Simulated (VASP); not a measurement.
Level of theory: PBE GGA, VASP's PBE PAW potentials (set 64) (plane waves; VASP).

A VASP calculation is set up with these files.

**POSCAR**
```
GaP
1
    0.0000000000     2.8044431602     2.8044431602
    2.8044431602     0.0000000000     2.8044431602
    2.8044431602     2.8044431602     0.0000000000
Ga P
1 1
Direct
  0.0000000000   0.0000000000   0.0000000000
  0.2500000000   0.2500000000   0.2500000000
```

INCAR:
```
ALGO = Normal
SIGMA = 0.01
LWAVE = F
LEPSILON = T
LREAL = F
NELM = 100   ! most electronic steps
ENCUT = 400
GGA = PE   ! PBE
LCHARG = F
PREC = Accurate
EDIFF = 1E-8   ! SCF stop (eV)
LMAXMIX = 4   ! l cut-off of mixed one-centre charges
LASPH = T
ISMEAR = 0   ! Gaussian
SYSTEM = GaP
```

### KPOINTS
```
Automatic mesh
0
Gamma
8 8 8
0 0 0
```

POTCAR, in this order: Ga_d P (PBE.64 set). Program: vasp_std.

Output of the run:

### OUTCAR
```
 ion  position               nearest neighbor table
   1  0.000  0.000  0.000-   2 2.43   2 2.43   2 2.43   2 2.43
   2  0.250  0.250  0.250-   1 2.43   1 2.43   1 2.43   1 2.43
  LATTYP: Found a face centered cubic cell.
 ALAT       =     5.6088863204
 Subroutine PRICEL returns:
 Original cell was already a primitive cell.
 Subroutine GETGRP returns: Found 24 space group operations
The static configuration has the point symmetry T_d .
The dynamic configuration has the point symmetry T_d .
 Subroutine INISYM returns: Found 24 space group operations
 Subroutine IBZKPT returns following result:
 Found     29 irreducible k-points:

 Following reciprocal coordinates:
            Coordinates               Weight
  0.000000  0.000000  0.000000      1.000000
  0.125000  0.000000  0.000000      8.000000
  0.250000  0.000000  0.000000      8.000000
  0.375000  0.000000  0.000000      8.000000
  0.500000  0.000000  0.000000      4.000000
  0.125000  0.125000  0.000000      6.000000
  0.250000  0.125000  0.000000     24.000000
  0.375000  0.125000  0.000000     24.000000
  0.500000  0.125000  0.000000     24.000000
 -0.375000  0.125000  0.000000     24.000000
 -0.250000  0.125000  0.000000     24.000000
 -0.125000  0.125000  0.000000     12.000000
  0.250000  0.250000  0.000000      6.000000
  0.375000  0.250000  0.000000     24.000000
  0.500000  0.250000  0.000000     24.000000
 -0.375000  0.250000  0.000000     24.000000
 -0.250000  0.250000  0.000000     12.000000
  0.375000  0.375000  0.000000      6.000000
  0.500000  0.375000  0.000000     24.000000
 -0.375000  0.375000  0.000000     12.000000
  0.500000  0.500000  0.000000      3.000000
  0.375000  0.250000  0.125000     24.000000
  0.500000  0.250000  0.125000     48.000000
 -0.375000  0.250000  0.125000     24.000000
...
```

**OUTCAR**
```


 HEAD OF MICROSCOPIC STATIC DIELECTRIC TENSOR (INDEPENDENT PARTICLE, excluding Hartree and local field effects)
 ------------------------------------------------------
          13.506422     0.000000     0.000000
           0.000000    13.506422     0.000000
          -0.000000     0.000000    13.506422
 ------------------------------------------------------

 MACROSCOPIC STATIC DIELECTRIC TENSOR (including local field effects in DFT)
 ------------------------------------------------------
          13.001586     0.000000    -0.000000
           0.000000    13.001586    -0.000000
          -0.000000     0.000000    13.001586
 ------------------------------------------------------

 PIEZOELECTRIC TENSOR (including local field effects)  for field in x, y, z        (e  Angst)
          XX          YY          ZZ          XY          YZ          ZX
  --------------------------------------------------------------------------------
  x     0.00000     0.00000     0.00000     0.00000    -2.41244     0.00000
  y    -0.00000     0.00000     0.00000     0.00000     0.00000    -2.41244
  z    -0.00000     0.00000     0.00000    -2.41244     0.00000     0.00000

 PIEZOELECTRIC TENSOR (including local field effects)  for field in x, y, z        (C/m^2)
          XX          YY          ZZ          XY          YZ          ZX
  --------------------------------------------------------------------------------
  x     0.00000     0.00000     0.00000     0.00000    -0.87619     0.00000
  y    -0.00000     0.00000     0.00000     0.00000     0.00000    -0.87619
  z    -0.00000     0.00000     0.00000    -0.87619     0.00000     0.00000

 BORN EFFECTIVE CHARGES (including local field effects) (in |e|, cummulative output)
 ---------------------------------------------------------------------------------
 ion    1
    1     2.38060     0.00000     0.00000
    2     0.00000     2.38060     0.00000
    3     0.00000     0.00000     2.38060
 ion    2
    1    -2.38060     0.00000     0.00000
    2     0.00000    -2.38060     0.00000
    3     0.00000     0.00000    -2.38060
```
(Selected blocks of OUTCAR.)

OUTCAR:
```
 val. band max:        3.8153607660   @ k =   0.0000   0.0000   0.0000

 cond. band min:       4.9440150830   @ k =   0.0000   0.0000   0.0000


 Fermi energy:         3.8881691892

 k-point     1 :       0.0000    0.0000    0.0000
  band No.  band energies     occupation
      1     -10.6160      2.00000
      2     -10.6160      2.00000
      3     -10.6160      2.00000
      4     -10.5400      2.00000
      5     -10.5400      2.00000
      6      -8.0636      2.00000
      7       3.8154      2.00000
      8       3.8154      2.00000
      9       3.8154      2.00000
     10       4.9440      0.00000
     11       7.7143      0.00000
     12       7.7143      0.00000
     13       7.7143      0.00000

 k-point     2 :       0.1250    0.0000    0.0000
  band No.  band energies     occupation
      1     -10.6250      2.00000
      2     -10.6125      2.00000
      3     -10.6125      2.00000
      4     -10.5399      2.00000
      5     -10.5399      2.00000
      6      -7.8833      2.00000
      7       2.1812      2.00000
      8       3.6153      2.00000
      9       3.6153      2.00000
     10       5.7844      0.00000
     11       8.0277      0.00000
     12       8.0277      0.00000
     13       8.1197      0.00000

 k-point     3 :       0.2500    0.0000    0.0000
  band No.  band energies     occupation
      1     -10.6456      2.00000
      2     -10.6049      2.00000
      3     -10.6049      2.00000
      4     -10.5389      2.00000
      5     -10.5389      2.00000
      6      -7.3736      2.00000
      7       0.1105      2.00000
      8       3.2301      2.00000
      9       3.2301      2.00000
     10       5.6659      0.00000
     11       8.5071      0.00000
     12       8.5071      0.00000
     13       9.7428      0.00000

 k-point     4 :       0.3750    0.0000    0.0000
  band No.  band energies     occupation
      1     -10.6648      2.00000
      2     -10.5991      2.00000
      3     -10.5991      2.00000
...
```

The dielectric response may not be converged in the k-mesh; for small gaps it tends to come out too large.

The compound is GaP in the zinc blende structure. This cell is one point of a volume scan, at 1.06 of the reference volume.
